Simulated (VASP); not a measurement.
Level of theory: PBE GGA, VASP's PBE PAW potentials (set 64) (plane waves; VASP).

The input files of a VASP run:

POSCAR:
```
PbSe
1
    0.0000000000     2.9017695042     2.9017695042
    2.9017695042     0.0000000000     2.9017695042
    2.9017695042     2.9017695042    -0.0000000000
Pb Se
1 1
Direct
  0.0000000000   0.0000000000   0.0000000000
  0.5000000000   0.5000000000   0.5000000000
```

### KPOINTS
```
Automatic mesh
0
Gamma
8 8 8
0 0 0
```

**INCAR**
```
LASPH  =  .TRUE.
PSTRESS  =  150
LMAXMIX  =  4   ! l cut-off of mixed one-centre charges
NSW  =  40   ! most ionic steps
NELM  =  100   ! most electronic steps
IBRION  =  2
PREC  =  Accurate
EDIFFG  =  -0.01   ! ionic stop
EDIFF  =  1E-7   ! SCF stop (eV)
LREAL  =  .FALSE.   ! projection in real space or not
ISMEAR  =  0
SIGMA  =  0.05   ! width (eV)
LCHARG  =  .FALSE.
LWAVE  =  .FALSE.
ENCUT  =  480
ALGO  =  Normal
GGA  =  PE   ! PBE
SYSTEM  =  PbSe
ISIF  =  3   ! ions, shape and volume
```

POTCAR, in this order: Pb_d Se (PBE.64 set). Program: vasp_std.

Output

File OSZICAR:
```
       N       E                     dE             d eps       ncg     rms          rms(c)
DAV:   1     0.160457303943E+03    0.16046E+03   -0.95167E+03   826   0.144E+03
DAV:   2     0.367829579690E+01   -0.15678E+03   -0.15353E+03   872   0.363E+02
DAV:   3    -0.769975549763E+01   -0.11378E+02   -0.11185E+02  1064   0.102E+02
DAV:   4    -0.795456470903E+01   -0.25481E+00   -0.25474E+00   898   0.173E+01
DAV:   5    -0.796347759155E+01   -0.89129E-02   -0.89128E-02  1134   0.327E+00    0.342E+00
DAV:   6    -0.776486069265E+01    0.19862E+00   -0.45936E-01  1234   0.664E+00    0.212E+00
DAV:   7    -0.775680121127E+01    0.80595E-02   -0.10958E-01  1002   0.213E+00    0.947E-01
DAV:   8    -0.775865184337E+01   -0.18506E-02   -0.10048E-02   982   0.144E+00    0.763E-02
DAV:   9    -0.775861336901E+01    0.38474E-04   -0.10653E-03  1212   0.474E-01    0.587E-02
DAV:  10    -0.775863532266E+01   -0.21954E-04   -0.11661E-04   908   0.108E-01    0.200E-02
DAV:  11    -0.775864032190E+01   -0.49992E-05   -0.56691E-05  1116   0.995E-02    0.165E-02
DAV:  12    -0.775863922005E+01    0.11019E-05   -0.38138E-06   974   0.148E-02    0.402E-03
DAV:  13    -0.775863906531E+01    0.15474E-06   -0.87384E-07   998   0.110E-02    0.775E-04
DAV:  14    -0.775863919276E+01   -0.12745E-06   -0.80226E-08   552   0.275E-03    0.813E-04
DAV:  15    -0.775863919838E+01   -0.56223E-08   -0.86838E-09   472   0.164E-03
   1 F= -.31835517E+01 E0= -.31835517E+01  d E =-.318355E+01
```

**OUTCAR**
```
------------------------ aborting loop because EDIFF is reached ----------------------------------------
  FORCE on cell =-STRESS in cart. coord.  units (eV):
  Direction    XX          YY          ZZ          XY          YZ          ZX
  --------------------------------------------------------------------------------------
  Total        4.5781787      4.5781787      4.5781787     -0.0000000     -0.0000000      0.0000000
  in kB      150.1013471    150.1013471    150.1013471     -0.0000000     -0.0000000      0.0000000
  external PRESSURE =       0.1013471 kB  Pullay stress =     150.0000000 kB
  volume of cell :       48.87
      direct lattice vectors                 reciprocal lattice vectors
     0.000000000  2.901769504  2.901769504    -0.172308655  0.172308655  0.172308655
     2.901769504  0.000000000  2.901769504     0.172308655 -0.172308655  0.172308655
     2.901769504  2.901769504  0.000000000     0.172308655  0.172308655 -0.172308655
  FREE ENERGIE OF THE ION-ELECTRON SYSTEM (eV)
  ---------------------------------------------------
  free  energy   TOTEN  =        -7.7586391984 eV

  energy  without entropy=       -7.7586391979  energy(sigma->0) =       -7.75863920
  enthalpy is  TOTEN    =        -3.1835516510 eV   P V=        4.5750875474

 reached required accuracy - stopping structural energy minimisation
```
(Selected blocks of OUTCAR.)

The compound is PbSe in the rock salt structure. It was relaxed first under an external pressure of 15 GPa.
